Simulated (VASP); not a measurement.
Method: PBE GGA, VASP's PBE PAW potentials (set 64) (plane waves; VASP).

The input files of a VASP run:

POSCAR:
```
PbS
1.0
  0.0000000000   2.6426547508   2.6426547508
  2.6426547508   0.0000000000   2.6426547508
  2.6426547508   2.6426547508   0.0000000000
Pb S
1 1
direct
  0.0000000000   0.0000000000   0.0000000000
  0.5000000000   0.5000000000   0.5000000000
```

INCAR:
```
SYSTEM=PbS
PREC=Accurate; ENCUT=500; LREAL=F
LASPH=T
EDIFF=1E-6; NELM=100; ALGO=Normal
LMAXMIX=4
ISMEAR=0; SIGMA=0.05
GGA=PE
IBRION=2; NSW=40; ISIF=3
EDIFFG=-0.02; PSTRESS=450
LWAVE=F; LCHARG=F
```

**KPOINTS**
```
Automatic
0
Gamma
  9 9 9
0 0 0
```

POTCAR, in this order: Pb_d S (PBE.64 set). Program: vasp_std.

Output

**OSZICAR**
```
       N       E                     dE             d eps       ncg     rms          rms(c)
DAV:   1     0.157417730885E+03    0.15742E+03   -0.99415E+03   980   0.160E+03
DAV:   2     0.328952039896E+01   -0.15413E+03   -0.15122E+03  1094   0.374E+02
DAV:   3    -0.709923961717E+01   -0.10389E+02   -0.10227E+02  1244   0.995E+01
DAV:   4    -0.732343542582E+01   -0.22420E+00   -0.22405E+00  1154   0.162E+01
DAV:   5    -0.733147488293E+01   -0.80395E-02   -0.80391E-02  1384   0.299E+00    0.107E+01
DAV:   6    -0.702145590056E+01    0.31002E+00   -0.68261E-01  1374   0.104E+01    0.674E+00
DAV:   7    -0.701007884718E+01    0.11377E-01   -0.22562E-01  1268   0.346E+00    0.218E+00
DAV:   8    -0.700865120461E+01    0.14276E-02   -0.30524E-02  1420   0.247E+00    0.452E-01
DAV:   9    -0.700850839995E+01    0.14280E-03   -0.23408E-03  1286   0.704E-01    0.182E-01
DAV:  10    -0.700852608144E+01   -0.17681E-04   -0.36578E-04  1266   0.240E-01    0.484E-02
DAV:  11    -0.700853042799E+01   -0.43466E-05   -0.67138E-05  1426   0.117E-01    0.238E-02
DAV:  12    -0.700853120290E+01   -0.77491E-06   -0.86794E-06  1142   0.319E-02
   1 F= 0.33584715E+01 E0= 0.33584715E+01  d E =0.335847E+01
       N       E                     dE             d eps       ncg     rms          rms(c)
DAV:   1    -0.706006246250E+01   -0.51532E-01   -0.11904E-01  1262   0.775E+00    0.422E-01
DAV:   2    -0.705685758977E+01    0.32049E-02   -0.67127E-03  1220   0.197E+00    0.135E-01
DAV:   3    -0.705629343325E+01    0.56416E-03   -0.22562E-03  1238   0.108E+00    0.246E-02
DAV:   4    -0.705629488319E+01   -0.14499E-05   -0.67149E-05  1022   0.890E-02    0.117E-02
DAV:   5    -0.705629136325E+01    0.35199E-05   -0.62689E-06  1368   0.306E-02    0.228E-03
DAV:   6    -0.705629073527E+01    0.62798E-06   -0.37305E-07   664   0.109E-02
   2 F= 0.33586723E+01 E0= 0.33586723E+01  d E =0.200809E-03
       N       E                     dE             d eps       ncg     rms          rms(c)
DAV:   1    -0.702489945091E+01    0.31392E-01   -0.57496E-02  1268   0.533E+00    0.294E-01
DAV:   2    -0.702332498499E+01    0.15745E-02   -0.32859E-03  1214   0.140E+00    0.926E-02
DAV:   3    -0.702305641720E+01    0.26857E-03   -0.10838E-03  1226   0.750E-01    0.173E-02
DAV:   4    -0.702306280618E+01   -0.63890E-05   -0.32302E-05  1004   0.610E-02    0.817E-03
DAV:   5    -0.702306726191E+01   -0.44557E-05   -0.29520E-06  1144   0.218E-02    0.159E-03
DAV:   6    -0.702306787432E+01   -0.61241E-06   -0.25650E-07   514   0.780E-03
   3 F= 0.33584241E+01 E0= 0.33584241E+01  d E =-.474261E-04
```

OUTCAR:
```
------------------------ aborting loop because EDIFF is reached ----------------------------------------
  FORCE on cell =-STRESS in cart. coord.  units (eV):
  Direction    XX          YY          ZZ          XY          YZ          ZX
  --------------------------------------------------------------------------------------
  Total       10.3839044     10.3839044     10.3839044      0.0000000      0.0000000     -0.0000000
  in kB      450.1045696    450.1045696    450.1045696      0.0000000      0.0000000     -0.0000000
  external PRESSURE =       0.1045696 kB  Pullay stress =     450.0000000 kB
  volume of cell :       36.96
      direct lattice vectors                 reciprocal lattice vectors
    -0.000000000  2.643885330  2.643885330    -0.189115615  0.189115615  0.189115615
     2.643885330  0.000000000  2.643885330     0.189115615 -0.189115615  0.189115615
     2.643885330  2.643885330  0.000000000     0.189115615  0.189115615 -0.189115615
  FREE ENERGIE OF THE ION-ELECTRON SYSTEM (eV)
  ---------------------------------------------------
  free  energy   TOTEN  =        -7.0230678743 eV

  energy  without entropy=       -7.0230678703  energy(sigma->0) =       -7.02306787
  enthalpy is  TOTEN    =         3.3584240929 eV   P V=       10.3814919672

 reached required accuracy - stopping structural energy minimisation
```
(Selected blocks of OUTCAR.)

File CONTCAR:
```
PbS
   1.00000000000000
    -0.0000000000000000    2.6438853298275018    2.6438853298275018
     2.6438853298275018    0.0000000000000000    2.6438853298275018
     2.6438853298275018    2.6438853298275018    0.0000000000000000
  Pb              S
     1     1
Direct
     0.0000000000000000    0.0000000000000000    0.0000000000000000
     0.5000000000000000    0.5000000000000000    0.5000000000000000
```

The compound is PbS in the rock salt structure. This run relaxes it under an external pressure of 45 GPa, where the phase is hypothetical: real PbS leaves the rock salt structure at far lower pressure. Symmetry was kept, so distortions that lower it aren't found.
